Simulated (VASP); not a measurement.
# K2ZnS2 (P1) in VASP: single point with PBEsol

Aim: the single point of K2ZnS2 with PBEsol.

Everything below comes from runs of VASP 6.6.1. Logs are shortened: lines on timing, memory, paths and dates and some standing lists are left out, and cuts for length are marked.

### Step 1. The cell of the first run

The typed cell holds 10 atoms: a = 8.380 Å, b = 8.303 Å, c = 16.692 Å, α = 148.51°, β = 148.66°, γ = 45.04°.

### Step 2. Single point, PBEsol

The input, INCAR:

```
SYSTEM = K2ZnS2
PREC = Accurate
ENCUT = 500
EDIFF = 1E-6
ISMEAR = -1
SIGMA = 0.05
LREAL = .False.
LASPH = .True.
NELM = 120
ALGO = Normal
ISIF = 2
LWAVE = .False.
LCHARG = .False.
GGA = PS
NBANDS = 53
GGA_COMPAT = .False.
```

The input, KPOINTS:

```
Automatic mesh
0
Gamma
  4 4 4
  0 0 0
```

The input, POSCAR:

```
K2ZnS2
1.0
   -2.2993147959      2.2903401946      7.7260688851
    2.2183736136     -2.2278185168      7.6843886524
    4.5981692703      4.4546418800    -15.4155128629
K Zn S
4 2 4
Direct
    0.6579450882      0.6614446876      0.0009684108
    0.3314926642      0.3532638666      0.0006161676
    0.6579166056      0.6611006582      0.5008714268
    0.3314732411      0.3531434490      0.5006408956
   -0.0053416115      0.0072493008      0.0006793493
   -0.0051539084      0.0071946234      0.5008728149
    0.1370666806      0.1377268650      0.0008154318
    0.8524244233      0.8769381572      0.0007148428
    0.1372713409      0.1374918869      0.5009260630
    0.8522100002      0.8768522882      0.5006899535
```

Potentials or basis: VASP PAW PBE potentials, release 64 (K_sv, Zn, S).

Launch:

```
$ cat potpaw_PBE.64/K_sv/POTCAR potpaw_PBE.64/Zn/POTCAR potpaw_PBE.64/S/POTCAR > POTCAR
$ mpirun -np 1 vasp_std > vasp.out
```

OUTCAR:

```text
SYSTEM = K2ZnS2
   PREC = Accurate
   ENCUT = 500
   EDIFF = 1E-6
   ISMEAR = -1
   LREAL = .False.
   LASPH = .True.
   NELM = 120
   ISIF = 2
   GGA = PS

 ion  position               nearest neighbor table
   1  0.658  0.661  0.001-   8 3.16   7 3.21   9 3.21   9 3.21   7 3.22
   2  0.331  0.353  0.001-   7 3.16   8 3.21  10 3.21  10 3.21   8 3.22
   3  0.658  0.661  0.501-  10 3.16   9 3.21   7 3.21   7 3.21   9 3.22
   4  0.331  0.353  0.501-   9 3.16  10 3.21   8 3.21   8 3.21  10 3.22
   5  0.995  0.007  0.001-   7 2.10   8 2.10
   6  0.995  0.007  0.501-  10 2.10   9 2.10
   7  0.137  0.138  0.001-   5 2.10   2 3.16   1 3.21   3 3.21   3 3.21   1 3.22
   8  0.852  0.877  0.001-   5 2.10   1 3.16   2 3.21   4 3.21   4 3.21   2 3.22
   9  0.137  0.137  0.501-   6 2.10   4 3.16   3 3.21   1 3.21   1 3.21   3 3.22
  10  0.852  0.877  0.501-   6 2.10   3 3.16   4 3.21   2 3.21   2 3.21   4 3.22

  LATTYP: Found a triclinic cell.
 ALAT       =     8.3026613682
 B/A-ratio  =     0.7695658592
 C/A-ratio  =     0.7694257677
 COS(alpha) =     0.0000397426
 COS(beta)  =     0.0015340970
 COS(gamma) =     0.3726201015

  Lattice vectors:

 A1 = (  -2.2183736136,   2.2278185168,  -7.6843886524)
 A2 = (  -4.5176884095,   4.5181587114,   0.0416802327)
 A3 = (   4.5172280880,   4.5171635578,  -0.0050553254)

Analysis of symmetry for initial positions (statically):
=====================================================================
 Subroutine PRICEL returns:
 Original cell was already a primitive cell.

 Routine SETGRP: Setting up the symmetry group for a
 triclinic supercell.

 Subroutine GETGRP returns: Found  1 space group operations
 (whereof  1 operations were pure point group operations)
 out of a pool of  2 trial point group operations.

The static configuration has the point symmetry C_1 .

Analysis of symmetry for dynamics (positions and initial velocities):
=====================================================================
 Subroutine PRICEL returns:
 Original cell was already a primitive cell.

 Routine SETGRP: Setting up the symmetry group for a
 triclinic supercell.

 Subroutine GETGRP returns: Found  1 space group operations
 (whereof  1 operations were pure point group operations)
 out of a pool of  2 trial point group operations.

The dynamic configuration has the point symmetry C_1 .

 Subroutine INISYM returns: Found  1 space group operations
 (whereof  1 operations are pure point group operations),
 and found     1 'primitive' translations

----------------------------------------------------------------------------------------

                                     Primitive cell

  volume of cell :     314.4882

  direct lattice vectors                    reciprocal lattice vectors
    -2.299314796  2.290340195  7.726068885     0.000355388  0.221094086  0.063995867
     2.218373614 -2.227818517  7.684388652     0.221705085 -0.000256467  0.066056514
     4.598169270  4.454641880-15.415512863     0.110694585  0.110681842  0.000132361

  length of vectors
     8.380014747  8.302661368 16.692064933     0.230169920  0.231336711  0.156536829

  position of ions in fractional coordinates (direct lattice)
     0.657945088  0.661444688  0.000968411
     0.331492664  0.353263867  0.000616168
     0.657916606  0.661100658  0.500871427
     0.331473241  0.353143449  0.500640896
     0.994658388  0.007249301  0.000679349
     0.994846092  0.007194623  0.500872815
     0.137066681  0.137726865  0.000815432
     0.852424423  0.876938157  0.000714843
     0.137271341  0.137491887  0.500926063
     0.852210000  0.876852288  0.500689954

  ion indices of the primitive-cell ions
   primitive index   ion index
                 1           1
                 2           2
                 3           3
                 4           4
                 5           5
                 6           6
                 7           7
                 8           8
                 9           9
                10          10

----------------------------------------------------------------------------------------

 KPOINTS: Automatic mesh

Automatic generation of k-mesh.
 Grid dimensions read from file:
 generate k-points for:    4    4    4

 Generating k-lattice:

  Cartesian coordinates                     Fractional coordinates (reciprocal lattice)
     0.000088847  0.055273522  0.015998967     0.250000000  0.000000000  0.000000000
     0.055426271 -0.000064117  0.016514129     0.000000000  0.250000000 -0.000000000
     0.027673646  0.027670460  0.000033090     0.000000000  0.000000000  0.250000000

  Length of vectors
     0.057542480  0.057834178  0.039134207

  Shift w.r.t. Gamma in fractional coordinates (k-lattice)
     0.000000000  0.000000000  0.000000000

 Subroutine IBZKPT returns following result:
 ===========================================

 Found     36 irreducible k-points:

 Following reciprocal coordinates:
            Coordinates               Weight
  0.000000  0.000000  0.000000      1.000000
  0.250000  0.000000  0.000000      2.000000
  0.500000  0.000000  0.000000      1.000000
  0.000000  0.250000  0.000000      2.000000
  0.250000  0.250000  0.000000      2.000000
  0.500000  0.250000  0.000000      2.000000
[... 16 lines left out ...]
  0.000000 -0.250000  0.250000      2.000000
  0.250000 -0.250000  0.250000      2.000000
 [... further k-points ...]
   k-points           NKPTS =     36   k-points in BZ     NKDIM =     36   number of bands    NBANDS=     53
   number of dos      NEDOS =    301   number of ions     NIONS =     10
   total plane-waves  NPLWV = 516096
   dimension x,y,z NGX =    64 NGY =   64 NGZ =  126
   dimension x,y,z NGXF=   128 NGYF=  128 NGZF=  252
   ions per type =               4   2   4
   NGX,Y,Z   is equivalent  to a cutoff of  12.70, 12.81, 12.55 a.u.
   NGXF,Y,Z  is equivalent  to a cutoff of  25.39, 25.63, 25.10 a.u.
 SYSTEM =  K2ZnS2
   PREC   = accura    normal or accurate (medium, high low for compatibility)
   ISTART =      0    job   : 0-new  1-cont  2-samecut
   ICHARG =      2    charge: 1-file 2-atom 10-const
   ISPIN  =      1    spin polarized calculation?
   LNONCOLLINEAR =      F non collinear calculations
   LSORBIT =      F    spin-orbit coupling
   LASPH  =      T    aspherical Exc in radial PAW
   ENCUT  =  500.0 eV  36.75 Ry    6.06 a.u.  15.28 15.14 30.43*2*pi/ulx,y,z
   NELM   =    120;   NELMIN=  2; NELMDL= -5     # of ELM steps
   EDIFF  = 0.1E-05   stopping-criterion for ELM
   LREAL  =      F    real-space projection
   EDIFFG = 0.1E-04   stopping-criterion for IOM
   NSW    =      0    number of steps for IOM
   IBRION =     -1    ionic relax: 0-MD 1-quasi-New 2-CG
   NFREE  =      0    steps in history (QN), initial steepest desc. (CG)
   ISIF   =      2    stress and relaxation
   ISYM   =      2    0-nonsym 1-usesym 2-fastsym
   POTIM  = 0.5000    time-step for ionic-motion
   TEBEG  =    0.0;   TEEND  =   0.0 temperature during run
   PSTRESS=    0.0 pullay stress
   NELECT =      84.0000    total number of electrons
   NUPDOWN=      -1.0000    fix difference up-down
   EMIN   =  10.00;   EMAX   =-10.00  energy-range for DOS
   EFERMI =   0.00;   METHOD = LEGACY
   ISMEAR =    -1;   SIGMA  =   0.05  broadening in eV -4-tet -1-fermi 0-gaus
   EFERMI_NEDOS =   21; number of points for ismear=-14 and -15
   IALGO  =     38    algorithm
   IMIX   =      4    mixing-type and parameters
     AMIX     =   0.40;   BMIX     =  1.00
     AMIX_MAG =   1.60;   BMIX_MAG =  1.00
  volume/ion in A,a.u.               =      31.45       212.23
  Fermi-wavevector in a.u.,A,eV,Ry     =   1.054305  1.992348 15.123693  1.111560
  Thomas-Fermi vector in A             =   2.189461
   LORBIT       =      0    0 simple, 1 ext, 2 COOP (PROOUT), +10 PAW based schemes
   GGA     = PS    functional components
   LHFCALC =     F    Hartree Fock is set to
   AEXX    =    0.0000 exact exchange contribution
   IVDW    =     0    specifies the selected vdW correction
   LEPSILON=     F    determine dielectric tensor
   LRPA    =     F    only Hartree local field effects (RPA)
 non-spin polarized calculation
  energy-cutoff  :      500.00
  volume of cell :      314.49
 maximum number of plane-waves:      8017
 NGX is ok and might be reduce to    64
   NGX = 31   NGY = 31   NGZ = 61

 number of electron      83.9999989 magnetization

 Free energy of the ion-electron system (eV)
  ---------------------------------------------------
  ext. energy  EPLUGINS =         0.00000000
  ---------------------------------------------------
  free energy    TOTEN  =       -34.71994802 eV

  energy without entropy =      -34.71994802  energy(sigma->0) =      -34.71994802

 E-fermi :   0.7981     XC(G=0):  -7.7188

 val. band max:       -0.3794174404   @ k =   0.5000   0.5000   0.0000
 cond. band min:       1.8066025923   @ k =   0.0000   0.0000   0.0000
 fundamental gap:      2.1860200327
 Fermi energy:         0.7980832975

 k-point     1 :       0.0000    0.0000    0.0000
  band No.  band energies     occupation
      1     -29.1329      2.00000
      2     -29.1219      2.00000
      3     -29.1212      2.00000
      4     -29.1207      2.00000
      5     -12.8541      2.00000
      6     -12.8161      2.00000
[... 45 lines left out ...]
     52       5.4821      0.00000
     53       5.5087      0.00000

 k-point     2 :       0.2500    0.0000    0.0000
  band No.  band energies     occupation
      1     -29.1297      2.00000
      2     -29.1230      2.00000
      3     -29.1225      2.00000
      4     -29.1212      2.00000
      5     -12.8959      2.00000
      6     -12.8803      2.00000
[... 45 lines left out ...]
     52       5.7690      0.00000
     53       5.9861      0.00000
[... 1174 lines left out ...]
     52       5.8270      0.00000
     53       5.8421      0.00000

 k-point    24 :       0.2500   -0.2500    0.2500
  band No.  band energies     occupation
      1     -29.1267      2.00000
      2     -29.1256      2.00000
      3     -29.1226      2.00000
      4     -29.1215      2.00000
      5     -12.9453      2.00000
      6     -12.9248      2.00000
[... 45 lines left out ...]
     52       6.2427      0.00000
     53       6.3671      0.00000

 [... further k-points ...]

------------------------ aborting loop because EDIFF is reached ----------------------------------------

  FORCE on cell =-STRESS in cart. coord.  units (eV):
  Direction    XX          YY          ZZ          XY          YZ          ZX
  --------------------------------------------------------------------------------------
  -------------------------------------------------------------------------------------
  Total        0.0706733      0.0698652      0.2538655      0.0014240      0.0024095      0.0152520
  in kB        0.3600491      0.3559318      1.2933314      0.0072545      0.0122755      0.0777023
  external PRESSURE =       0.6697708 kB  Pullay stress =       0.0000000 kB

 VOLUME and BASIS-vectors are now :
 -----------------------------------------------------------------------------
  energy-cutoff  :      500.00
  volume of cell :      314.49
      direct lattice vectors                 reciprocal lattice vectors
    -2.299314796  2.290340195  7.726068885     0.000355388  0.221094086  0.063995867
     2.218373614 -2.227818517  7.684388652     0.221705085 -0.000256467  0.066056514
     4.598169270  4.454641880-15.415512863     0.110694585  0.110681842  0.000132361

 POSITION                                       TOTAL-FORCE (eV/Angst)
 -----------------------------------------------------------------------------------
     -0.04104      0.03765     10.15120         0.000013     -0.001045     -0.003594
      0.02430     -0.02503      5.26625        -0.000518      0.001574      0.003384
      2.25690      2.26524      2.44207         0.000522     -0.001022     -0.003218
      2.32327      2.20262     -2.44296        -0.000083      0.001122      0.003884
     -2.26783      2.26498      7.73003         0.000794      0.000687     -0.000143
      0.03159      4.49372      0.02032        -0.000295     -0.000862      0.000322
     -0.00588      0.01073      2.10476        -0.000367     -0.000583      0.023567
     -0.01133      0.00187     13.31360        -0.000126      0.000038     -0.024215
      2.29272      2.23954     -5.60492         0.000645     -0.001544      0.023501
      2.28794      2.22878      5.60391        -0.000587      0.001633     -0.023489
 -----------------------------------------------------------------------------------
    total drift:                                0.000073      0.000023      0.001142

  FREE ENERGIE OF THE ION-ELECTRON SYSTEM (eV)
  ---------------------------------------------------
  free  energy   TOTEN  =       -34.7199480160 eV

  energy  without entropy=      -34.7199480159  energy(sigma->0) =      -34.71994802
```

Wall time 57 min (1 thread of Intel Xeon 8259CL, shared host); peak memory 1.3 GiB.

What came out:

| Quantity | Value |
| --- | --- |
| Free energy | -34.7199 eV |
| Pressure | 0.1 GPa |
| Largest force | 0.024 eV/Å |
| Band gap on the k mesh | 2.19 eV |

Forces on the atoms (eV/Å):
```
K    0.000 -0.001 -0.004
K   -0.001  0.002  0.003
K    0.001 -0.001 -0.003
K    0.000  0.001  0.004
Zn   0.001  0.001  0.000
Zn   0.000 -0.001  0.000
S    0.000 -0.001  0.024
S    0.000  0.000 -0.024
S    0.001 -0.002  0.024
S   -0.001  0.002 -0.023
```

Caveat: the PAW data sets were made with another functional, which shifts forces and pressure a little. A k mesh can miss the band edges.
